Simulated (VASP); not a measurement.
Computed with LDA (Ceperley-Alder, Perdew-Zunger), VASP's LDA PAW potentials (set 64) (plane waves; VASP 6.6.1).

VASP input:

KPOINTS:
```
Automatic mesh
0
Gamma
7 7 7
0 0 0
```

POSCAR:
```
TlBr
1.0
  3.7002085132   0.0000000000   0.0000000000
  0.0000000000   3.7002085132   0.0000000000
  0.0000000000   0.0000000000   3.7002085132
Tl Br
1 1
Cartesian
  0.0000000000   0.0000000000   0.0000000000
  1.8501042566   1.8501042566   1.8501042566
```

INCAR:
```
SYSTEM = TlBr
PREC = Accurate
ENCUT = 500
EDIFF = 1E-6
NELM = 100
ALGO = Normal
LREAL = .FALSE.
LASPH = .TRUE.
ISMEAR = 0
SIGMA = 0.05
LMAXMIX = 4
LWAVE = .FALSE.
LCHARG = .FALSE.
IBRION = 2
ISIF = 3
NSW = 40
EDIFFG = -0.02
PSTRESS = 50
```

POTCAR, in this order: Tl_d Br (LDA.64 set). Program: vasp_std.

The resulting files:

File OUTCAR:
```
 ion  position               nearest neighbor table
   1  0.000  0.000  0.000-   2 3.20   2 3.20   2 3.20   2 3.20   2 3.20   2 3.20   2 3.20   2 3.20
  LATTYP: Found a simple cubic cell.
 ALAT       =     3.7002085132
 Subroutine PRICEL returns:
 Original cell was already a primitive cell.
 Subroutine GETGRP returns: Found 48 space group operations
The static configuration has the point symmetry O_h .
The dynamic configuration has the point symmetry O_h .
 Subroutine INISYM returns: Found 48 space group operations
 Subroutine IBZKPT returns following result:
 Found     20 irreducible k-points:

 Following reciprocal coordinates:
            Coordinates               Weight
  0.000000  0.000000  0.000000      1.000000
  0.142857  0.000000  0.000000      6.000000
  0.285714  0.000000  0.000000      6.000000
  0.428571  0.000000  0.000000      6.000000
  0.142857  0.142857  0.000000     12.000000
  0.285714  0.142857  0.000000     24.000000
  0.428571  0.142857  0.000000     24.000000
  0.285714  0.285714  0.000000     12.000000
  0.428571  0.285714  0.000000     24.000000
  0.428571  0.428571  0.000000     12.000000
...
```

**OSZICAR**
```
       N       E                     dE             d eps       ncg     rms          rms(c)
DAV:   1     0.975922984226E+02    0.97592E+02   -0.10106E+04   584   0.124E+03
DAV:   2    -0.324620044520E+01   -0.10084E+03   -0.98437E+02   718   0.250E+02
DAV:   3    -0.659818420798E+01   -0.33520E+01   -0.33483E+01   602   0.422E+01
DAV:   4    -0.661735720559E+01   -0.19173E-01   -0.19172E-01   686   0.379E+00
DAV:   5    -0.661750935949E+01   -0.15215E-03   -0.15215E-03   620   0.322E-01    0.498E+00
DAV:   6    -0.648591267686E+01    0.13160E+00   -0.23987E-01   590   0.327E+00    0.311E+00
DAV:   7    -0.647296035706E+01    0.12952E-01   -0.79948E-02   638   0.165E+00    0.117E+00
DAV:   8    -0.647170843094E+01    0.12519E-02   -0.10789E-02   572   0.789E-01    0.101E-01
DAV:   9    -0.647159407168E+01    0.11436E-03   -0.60833E-04   650   0.203E-01    0.385E-02
DAV:  10    -0.647160719403E+01   -0.13122E-04   -0.10896E-04   584   0.702E-02    0.156E-02
DAV:  11    -0.647160164751E+01    0.55465E-05   -0.37070E-05   602   0.457E-02    0.532E-03
DAV:  12    -0.647160172111E+01   -0.73591E-07   -0.22480E-06   516   0.115E-02
   1 F= -.48905793E+01 E0= -.48905793E+01  d E =-.489058E+01
```

File OUTCAR:
```
------------------------ aborting loop because EDIFF is reached ----------------------------------------
  FORCE on cell =-STRESS in cart. coord.  units (eV):
  Direction    XX          YY          ZZ          XY          YZ          ZX
  --------------------------------------------------------------------------------------
  Total        1.5865415      1.5865415      1.5865415      0.0000000      0.0000000     -0.0000000
  in kB       50.1745417     50.1745417     50.1745417      0.0000000      0.0000000     -0.0000000
  external PRESSURE =       0.1745417 kB  Pullay stress =      50.0000000 kB
  volume of cell :       50.66
      direct lattice vectors                 reciprocal lattice vectors
     3.700208513  0.000000000  0.000000000     0.270255040  0.000000000  0.000000000
     0.000000000  3.700208513  0.000000000     0.000000000  0.270255040  0.000000000
     0.000000000  0.000000000  3.700208513     0.000000000  0.000000000  0.270255040
  FREE ENERGIE OF THE ION-ELECTRON SYSTEM (eV)
  ---------------------------------------------------
  free  energy   TOTEN  =        -6.4716017211 eV

  energy  without entropy=       -6.4716017211  energy(sigma->0) =       -6.47160172
  enthalpy is  TOTEN    =        -4.8905793470 eV   P V=        1.5810223741

 reached required accuracy - stopping structural energy minimisation
```
(Selected blocks of OUTCAR.)

The compound is TlBr in the CsCl type structure. It was relaxed first under an external pressure of 5 GPa.
